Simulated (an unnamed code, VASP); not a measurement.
# HfZrSe3S in two plane-wave programs

Aim: how closely do two programs agree when they are given the same cell, functional and k mesh? The structure shown is the end of the unnamed-code relaxation below.

Method: plane waves, with VASP 6.6.1 beside it; PBE with D3(BJ), in the unnamed code.

### 1. The structure

The cell holds 6 atoms: 1 Zr, 3 Se, 1 Hf and 1 S. Cell: a = 3.717 Å, b = 3.717 Å, c = 45.700 Å, α = 90.0°, β = 90.0°, γ = 120.0°. Vacuum lies along c.

### 2. The unnamed code: relaxation, PBE with D3(BJ)

The unnamed code runs on its PAW soft_1 files.

This run makes the geometry at which the two programs are then compared.

Input file input.yaml:

```yaml
crystal:
  lattice:
    - [3.7475, 0.0, 0.0]
    - [-1.87375, 3.2454302007, 0.0]
    - [0.0, 0.0, 45.7]
  atoms:
    - { symbol: Zr, position: [0.0, 0.0, 0.4332603939] }
    - { symbol: Se, position: [0.3333333333, 0.6666666667, 0.467833698] }
    - { symbol: Se, position: [0.6666666667, 0.3333333333, 0.3986870897] }
    - { symbol: Hf, position: [0.0, 0.0, 0.5684901531] }
    - { symbol: S, position: [0.6666666667, 0.3333333333, 0.6013129103] }
    - { symbol: Se, position: [0.3333333333, 0.6666666667, 0.5356673961] }
  periodic: [true, true, false]
kpoints:
  mp_grid: { grid: [6, 6, 1] }
hamiltonian:
  xc: pbe
  dispersion: d3bj
  pseudopotentials: { kind: paw, paw: { folder: soft_1 } }
scf:
  occupations: { method: fermi_dirac, width: 0.02 }
relax:
  f_tol: 0.01
  max_steps: 100
  cell: {}
```

Launch:

```
$ dft run input.yaml --threads 4 --pin off --max-ram 17510MiB --backend cpu --events-out ev --progress --plain --runs-dir out
```

Numbers of over 12 decimals in the logs are rounded to 6 here.

Log:

```text
Engine: dft, aarch64-unknown-linux-gnu
Pseudopotentials: kind: paw
Pseudopotential: Zr, paw, valence charge 12, recommended cutoff 420 eV (normal), soft_1/Zr.paw
Pseudopotential: Se, paw, valence charge 16, recommended cutoff 420 eV (normal), soft_1/Se.paw
Pseudopotential: Hf, paw, valence charge 26, recommended cutoff 420 eV (normal), soft_1/Hf.paw
Pseudopotential: S, paw, valence charge 6, recommended cutoff 420 eV (normal), soft_1/S.paw
Functional definition: PBE
  parameter kappa = 0.804
  parameter beta = 0.066725
  exchange = pbe_x(kappa = kappa, mu = beta*pi^2/3)
  correlation = pbe_c(beta = beta)
Crystal: 6 atoms, lattice volume = 555.815 Å³
Basis set: ecut = 420 eV, 10905 PW (Γ), exchange–correlation on 54×54×640 points (8 copies of the dense FFT grid, shifted against one another)
Bands: 56, of which v1, the nominal top of the filled ones, is band 46 counted from 1 (45 counted from 0)
Symmetry: 6 space group operations
Space group: P3m1 (ITA 156), of the structure as read, at distance tolerance 8.2e-5 Å
k-points: 7 of 36 (time reversal used)
Non-local potential: Zr, projectors of the file, l = 0: 3, l = 1: 2, l = 2: 2, l = 3: 1
Non-local potential: Se, projectors of the file, l = 0: 2, l = 1: 2, l = 2: 3, l = 3: 1
Non-local potential: Hf, projectors of the file, l = 0: 3, l = 1: 2, l = 2: 2, l = 3: 3
Non-local potential: S, projectors of the file, l = 0: 2, l = 1: 2, l = 2: 1
PAW form: soft (Blöchl's): semilocal exchange-correlation on the pseudo side does not see the compensation charge
PAW one-centre angular grid: Zr, 590 points (default); XC on 64 Gauss nodes
PAW one-centre angular grid: Se, 590 points (default); XC on 64 Gauss nodes
PAW one-centre angular grid: Hf, 590 points (default); XC on 64 Gauss nodes
PAW one-centre angular grid: S, 110 points (default); XC on 64 Gauss nodes
Initial density: superposition of atomic densities (neutral atoms: chi_scale 0, normalization atom)
Initial wavefunctions: pseudopotential atomic-orbital guess
Functional: x = pbe(κ = 0.804, μ = 0.219515), c = pbe(β = 0.066725)
SCF iter   1: F=—  HF=-37226.582754 eV  |F-HF|=—  |Δ(HF+E_count)|=         —  Δρ=2.21e-2  dr2=4.60e0  ethr=3.10e-3  ⟨swp⟩=11.9  Hψ=2115  notcnv=0  defer=1
preconditioner: auto → Resta (q_TF=auto, 2.022 Å⁻¹)  ε∞=2.0  [insulator: Δε(μ)=0.951 eV  Ē_g=10.496 eV  σ=0.020 eV  W_gap=1.00  n_scr=82 (ndim 8)  ℏωp=10.7 eV  f_vac=0.720  D(μ)=0.00/eV (n_scr^D=0)  ε∞_Penn≈2.0  vacuum switching on, ρ_ref=8.0e-3 e/Å³]
SCF iter   2: F=—  HF=-37225.478183 eV  |F-HF|=—  |Δ(HF+E_count)|=    1.10e0  Δρ=9.67e-3  dr2=1.08e0  ethr=3.10e-3  ⟨swp⟩=4.6  Hψ=885  notcnv=0  defer=27
SCF iter   3: F=—  HF=-37225.410016 eV  |F-HF|=—  |Δ(HF+E_count)|=   6.82e-2  Δρ=5.95e-3  dr2=7.51e-1  ethr=1.18e-3  ⟨swp⟩=4.4  Hψ=711  notcnv=0  defer=27
SCF iter   4: F=—  HF=-37225.351255 eV  |F-HF|=—  |Δ(HF+E_count)|=   5.88e-2  Δρ=3.26e-3  dr2=2.51e-1  ethr=8.17e-4  ⟨swp⟩=4.0  Hψ=696  notcnv=0  defer=25
SCF iter   5: F=—  HF=-37225.336607 eV  |F-HF|=—  |Δ(HF+E_count)|=   1.46e-2  Δρ=1.78e-3  dr2=6.15e-2  ethr=2.72e-4  ⟨swp⟩=4.6  Hψ=636  notcnv=0  defer=25
SCF iter   6: F=—  HF=-37225.336166 eV  |F-HF|=—  |Δ(HF+E_count)|=   4.41e-4  Δρ=1.07e-3  dr2=2.38e-2  ethr=6.68e-5  ⟨swp⟩=3.4  Hψ=639  notcnv=0  defer=29
SCF iter   7: F=—  HF=-37225.335388 eV  |F-HF|=—  |Δ(HF+E_count)|=   7.78e-4  Δρ=5.64e-4  dr2=5.69e-3  ethr=2.59e-5  ⟨swp⟩=2.1  Hψ=452  notcnv=0  defer=29
SCF iter   8: F=—  HF=-37225.335421 eV  |F-HF|=—  |Δ(HF+E_count)|=   3.32e-5  Δρ=1.44e-4  dr2=2.53e-4  ethr=6.18e-6  ⟨swp⟩=2.9  Hψ=575  notcnv=0  defer=29
SCF iter   9: F=—  HF=-37225.335491 eV  |F-HF|=—  |Δ(HF+E_count)|=   6.95e-5  Δρ=7.32e-5  dr2=1.05e-4  ethr=2.75e-7  ⟨swp⟩=3.3  Hψ=751  notcnv=0  defer=29
SCF iter  10: F=—  HF=-37225.335483 eV  |F-HF|=—  |Δ(HF+E_count)|=   7.28e-6  Δρ=2.70e-5  dr2=1.24e-5  ethr=1.15e-7  ⟨swp⟩=3.0  Hψ=520  notcnv=0  defer=29
SCF iter  11: F=—  HF=-37225.335549 eV  |F-HF|=—  |Δ(HF+E_count)|=   6.51e-5  Δρ=1.32e-5  dr2=1.21e-6  ethr=1.35e-8  ⟨swp⟩=3.0  Hψ=828  notcnv=0  defer=29
SCF iter  12: F=—  HF=-37225.335548 eV  |F-HF|=—  |Δ(HF+E_count)|=   2.96e-7  Δρ=4.23e-6  dr2=1.48e-7  ethr=1.31e-9  ⟨swp⟩=3.0  Hψ=814  notcnv=0  defer=29
SCF iter  13: F=—  HF=-37225.335548 eV  |F-HF|=—  |Δ(HF+E_count)|=   5.67e-8  Δρ=1.87e-6  dr2=1.60e-7  ethr=1.09e-10  ⟨swp⟩=6.7  Hψ=1674  notcnv=0
SCF iter  14: F=—  HF=-37225.335548 eV  |F-HF|=—  |Δ(HF+E_count)|=   1.36e-9  Δρ=1.33e-6  dr2=1.57e-7  ethr=1.61e-10  ⟨swp⟩=2.0  Hψ=448  notcnv=0  defer=29
SCF iter  15: F=-37225.335548 eV  HF=-37225.335548 eV  |F-HF|=2.43e-8  |Δ(HF+E_count)|=   7.23e-9  Δρ=6.17e-7  dr2=2.68e-8  ethr=1.09e-10  ⟨swp⟩=3.7  Hψ=1313  notcnv=0
SCF 1 converged in 15 iterations: F = -37225.335548 eV  dr2 = 2.68e-8
[...]
Crystal: 6 atoms, lattice volume = 546.502 Å³
Basis set: ecut = 420 eV, 10725 PW (Γ), exchange–correlation on 54×54×640 points (8 copies of the dense FFT grid, shifted against one another)
iter 1 solved again at ethr=2.78e-6 eV; its pass at ethr=3.10e-3 eV (dr2=2.56e-3 eV) is discarded
SCF iter   1: F=—  HF=-37225.513393 eV  |F-HF|=—  |Δ(HF+E_count)|=         —  Δρ=6.66e-4  dr2=2.49e-3  ethr=2.78e-6  ⟨swp⟩=4.6  Hψ=1754  notcnv=0
preconditioner: auto → LDOS  [insulator: Δε(μ)=0.210 eV  Ē_g=10.565 eV  σ=0.020 eV  W_gap=0.99  n_scr=70 (ndim 8)  ℏωp=10.8 eV  f_vac=0.717  D(μ)=0.07/eV (n_scr^D=2)  ε∞_Penn≈2.0  β→1.0]
SCF iter   2: F=—  HF=-37225.513890 eV  |F-HF|=—  |Δ(HF+E_count)|=   4.97e-4  Δρ=3.51e-4  dr2=5.44e-3  ethr=2.71e-6  ⟨swp⟩=4.1  Hψ=803  notcnv=0  defer=1
SCF iter   3: F=—  HF=-37225.513411 eV  |F-HF|=—  |Δ(HF+E_count)|=   4.80e-4  Δρ=1.93e-4  dr2=1.67e-3  ethr=2.71e-6  ⟨swp⟩=3.4  Hψ=634  notcnv=0  defer=1
SCF iter   4: F=—  HF=-37225.513251 eV  |F-HF|=—  |Δ(HF+E_count)|=   1.60e-4  Δρ=7.56e-5  dr2=1.97e-4  ethr=1.81e-6  ⟨swp⟩=2.4  Hψ=506  notcnv=0
SCF iter   5: F=—  HF=-37225.513329 eV  |F-HF|=—  |Δ(HF+E_count)|=   7.79e-5  Δρ=2.89e-5  dr2=8.31e-6  ethr=2.14e-7  ⟨swp⟩=3.0  Hψ=540  notcnv=0
SCF iter   6: F=—  HF=-37225.513328 eV  |F-HF|=—  |Δ(HF+E_count)|=   4.07e-7  Δρ=1.18e-5  dr2=1.38e-6  ethr=9.03e-9  ⟨swp⟩=3.0  Hψ=625  notcnv=0
SCF iter   7: F=-37225.513328 eV  HF=-37225.513328 eV  |F-HF|=3.65e-7  |Δ(HF+E_count)|=   1.83e-7  Δρ=4.43e-6  dr2=4.32e-7  ethr=5.32e-10  ⟨swp⟩=7.0  Hψ=1741  notcnv=0
SCF 5 converged in 7 iterations: F = -37225.513328 eV  dr2 = 4.32e-7
relax step   5: F+E_penalty+E_count = -37225.51332797 eV  Δ(F+E_penalty+E_count) = -1.113e-3 eV  max|allowed force component| = 3.487e-2 eV/Å  Δτ_max = 0.0240 Å  P = -0.052 N/m  Ω = 546.502 Å³  energy of the carried Pulay correction = +2.972e-4 eV  fix = [c, alpha, beta]  reactions: c -0.000 N/m  (7 SCF iters, dr2 threshold 4.90e-7 eV, accepted)
[...]
relax step   6: F+E_penalty+E_count = -37225.51340065 eV  Δ(F+E_penalty+E_count) = -7.268e-5 eV  max|allowed force component| = 3.944e-3 eV/Å  Δτ_max = 0.0051 Å  P = -0.030 N/m  Ω = 546.731 Å³  energy of the carried Pulay correction = +2.898e-4 eV  fix = [c, alpha, beta]  reactions: c -0.000 N/m  (7 SCF iters, dr2 threshold 7.60e-8 eV, accepted)
[...]
relax step   7: F+E_penalty+E_count = -37225.51311629 eV  Δ(F+E_penalty+E_count) = +2.844e-4 eV  max|allowed force component| = 3.958e-3 eV/Å  Δτ_max = 0.0000 Å  P = -0.031 N/m  Ω = 546.731 Å³  fix = [c, alpha, beta]  reactions: c -0.000 N/m  stress off target by 3.14e-2 N/m on what of the cell is left free  SCF on the basis re-selected at this cell (its energy is not comparable with the rows above)  (10 SCF iters)
basis re-selected at this cell: Δ(F+E_penalty+E_count) = +2.844e-4 eV, ΔP = -0.001 N/m vs the last step (what re-selecting the basis moved, of the pressure what is left beyond the Pulay correction that the steps carried, after the strain that the cell walked since its last selection, with what the two solves' SCF thresholds leave and, on support functions, any second-order correction that the steps lacked; it is no measure of the basis error at this ecutwfc). The dense FFT grid was sized anew with the basis: this SCF ran on 25×25×320 points, the steps before it on 27×27×320, so part of this shift can come from that change (see relax.cell in the input reference). [rest of the remark cut]
SCF converged after 10 iterations
Free energy (F): -37225.513116 eV
Harris-Foulkes:  -37225.513116 eV  (|F-HF|=8.73e-11)
Internal energy: -37225.512950 eV  (E = F + TS)
E sigma→0 (E₀):  -37225.513033 eV
Entropy (-TS):   -0.000166 eV (-0.028 meV/atom)
Fermi energy:    -5.297088 eV
--- Per-component energies (eV) ---
  E_band       = -2831.484391
  E_kinetic    = 1159.141922
  E_local      = -497836.702970  (includes V_loc(G=0)·N_el)
  E_nonlocal   = -895.747397
  E_hartree    = 248129.883424
  E_xc         = -766.282686
  E_vxc        = -792.352089  (∫ρ·V_xc dr)
  E_paw        = -17658.958819  (= ΣΔE_a)
  E_vpaw       = -725.589742  (= ΣTr[D̂ρ^β])
  E_aug_tail   = -0.001070  (compensation charges beyond the density's cutoff)
  E_ewald      = 230644.941735
  E_disp       = -1.787091  (pairwise vdW)
  E_smearing   = -0.000166  (= −TS)
  E_closure    = -0.000000  (closes the sum)
  Σ components = -37225.513116   (vs F -37225.513116, Δ=0.00e0)
--- Forces (eV/Å), atoms counted from 1 ---
  atom   1  Zr     0.00000000     0.00000000     0.00224131
  atom   2  Se     0.00000000     0.00000000    -0.00395758
  atom   3  Se     0.00000000    -0.00000000     0.00211880
  atom   4  Hf     0.00000000    -0.00000000     0.00081188
  atom   5  S      0.00000000    -0.00000000    -0.00140662
  atom   6  Se     0.00000000     0.00000000     0.00019197
  max |Σ_I F_I| component: 2.40e-7 eV/Å
--- 2D stress c σ (N/m, compression-positive) ---
       -0.031431      -0.000000      -0.000000
       -0.000000      -0.031431      -0.000000
       -0.000000      -0.000000      -0.000000
  P = ½ c Tr σ = -0.0314 N/m
--- Relaxed structure (6 steps of the walk, 6 accepted, 1 SCFs on fresh bases) ---
  F+E_penalty+E_count = -37225.51311629 eV   max|allowed force component| = 3.958e-3 eV/Å   (the final SCF, on the basis selected at the relaxed cell)
  cell:  # Å, volume = 546.7314 Å³
    - [3.716752, -2.2758130650080775e-18, 0]
    - [-1.858376, 3.218802, 0]
    - [0, 0, 45.7]
  atoms:
    - { symbol: Zr, position: [0, 0, 0.428240] }
    - { symbol: Se, position: [0.333333, 0.666667, 0.463322] }
    - { symbol: Se, position: [0.666667, 0.333333, 0.392996] }
    - { symbol: Hf, position: [0, 0, 0.575236] }
    - { symbol: S, position: [0.666667, 0.333333, 0.605480] }
    - { symbol: Se, position: [0.333333, 0.666667, 0.539977] }
```

The job ended after 45 s (4 threads of Arm Neoverse V2, shared host; peak memory 1.1 GiB).

### 3. VASP: single point, PBE with D3(BJ)

The same cell, functional, mesh and smearing now go to VASP, with its own data sets.

Lines of VASP's logs that name or quote its potential files are left out.

Input file INCAR:

```
SYSTEM = HfZrSe3S
PREC = Accurate
ENCUT = 400
EDIFF = 1E-06
NELM = 120
ISMEAR = -1
SIGMA = 0.02
LREAL = .FALSE.
ALGO = Normal
GGA = PE
IVDW = 12
NBANDS = 29
LASPH = .TRUE.
LORBIT = 11
LWAVE = .FALSE.
LCHARG = .FALSE.
ISIF = 2
LDIPOL = .TRUE.
IDIPOL = 3
DIPOL = 0.5 0.5 0.501
LVHAR = .TRUE.
GGA_COMPAT = .FALSE.
EFERMI = MIDGAP
NELMDL = -8
KPAR = 2
```

Input file POSCAR:

```
HfZrSe3S
1.0
    3.7167519474      0.0000000000      0.0000000000
   -1.8583759737      3.2188016060      0.0000000000
    0.0000000000      0.0000000000     45.7000000000
Zr Se Hf S
1 3 1 1
Direct
    0.0000000000      0.0000000000      0.4282396940
    0.3333333333      0.6666666667      0.4633223561
    0.6666666667      0.3333333333      0.3929960301
    0.3333333333      0.6666666667      0.5399774965
    0.0000000000      0.0000000000      0.5752360702
    0.6666666667      0.3333333333      0.6054799941
```

Input file KPOINTS:

```
Automatic mesh
0
Gamma
6 6 1
0 0 0
```

PAW data sets: Zr_sv, Se, Hf_pv and S (PBE family, release 64).

Launch:

```
$ mpirun -np 2 vasp_std
```

Log:

```text
[banner, memory and clock lines left out]
running    2 mpi-ranks, on    1 nodes
 distrk:  each k-point on    1 cores,    2 groups
 distr:  one band on    1 cores,    1 groups

 POSCAR found type information on POSCAR ZrSeHfS
 POSCAR found :  4 types and       6 ions
 LDA part: xc-table for (Slater+PW92), standard interpolation
 POSCAR, INCAR and KPOINTS ok, starting setup
 FFT: planning ... GRIDC
 FFT: planning ... GRID_SOFT
 FFT: planning ... GRID
 WAVECAR not read
 entering main loop
       N       E                     dE             d eps       ncg     rms          rms(c)
DAV:   1     0.339152515958E+03    0.33915E+03   -0.16980E+04   518   0.966E+02
DAV:   2     0.835276285657E+00   -0.33832E+03   -0.33278E+03   581   0.232E+02
DAV:   3    -0.418236503549E+02   -0.42659E+02   -0.42340E+02   548   0.817E+01
DAV:   4    -0.445997682444E+02   -0.27761E+01   -0.27670E+01   666   0.181E+01
DAV:   5    -0.446657383737E+02   -0.65970E-01   -0.65921E-01   570   0.238E+00
DAV:   6    -0.446672268234E+02   -0.14884E-02   -0.14882E-02   599   0.391E-01
DAV:   7    -0.446672809138E+02   -0.54090E-04   -0.54089E-04   626   0.654E-02
DAV:   8    -0.446672828669E+02   -0.19532E-05   -0.19530E-05   583   0.121E-02    0.481E+01
DAV:   9    -0.415943788548E+02    0.30729E+01   -0.11051E+01   441   0.137E+01    0.337E+01
DAV:  10    -0.415080608215E+02    0.86318E-01   -0.31981E+00   504   0.820E+00    0.407E+00
DAV:  11    -0.414460234528E+02    0.62037E-01   -0.46934E-01   485   0.314E+00    0.248E+00
DAV:  12    -0.414373285921E+02    0.86949E-02   -0.75505E-02   522   0.135E+00    0.830E-01
DAV:  13    -0.414363126151E+02    0.10160E-02   -0.10086E-02   528   0.474E-01    0.566E-01
DAV:  14    -0.414361038342E+02    0.20878E-03   -0.13394E-03   495   0.182E-01    0.158E-01
[...]
DAV:  22    -0.414365383642E+02   -0.35507E-04   -0.10353E-06   290   0.309E-03    0.138E-03
DAV:  23    -0.414365628806E+02   -0.24516E-04   -0.45256E-07   272   0.208E-03    0.120E-03
DAV:  24    -0.414365784124E+02   -0.15532E-04   -0.18314E-07   261   0.130E-03    0.113E-03
DAV:  25    -0.414365929320E+02   -0.14520E-04   -0.43914E-07   277   0.136E-03    0.592E-04
DAV:  26    -0.414365947581E+02   -0.18261E-05   -0.29753E-08   208   0.618E-04    0.568E-04
DAV:  27    -0.414366010760E+02   -0.63178E-05   -0.19389E-07   259   0.870E-04    0.200E-04
DAV:  28    -0.414366022530E+02   -0.11770E-05   -0.28869E-08   218   0.434E-04    0.212E-04
DAV:  29    -0.414366029438E+02   -0.69089E-06   -0.13145E-08   203   0.271E-04
   1 F= -.43223733E+02 E0= -.43223647E+02  d E =-.172000E-03
```

(Part 1 of 2 ends here.)

[Lines on the potential files, build, host, timing and source positions are cut from VASP's logs without a mark.]

[Logs are printed without paths, hosts, clocks, repeated set-up lines and the standing remarks that a program may print on its own settings, such as how far it seeks lower states.]

[Hosts, paths, dates, database ids (printed as entryN), source tags and the programs' standing remarks are cut or masked in the printed files.]

[VASP runs that did not converge can be left out without a line of their own.]
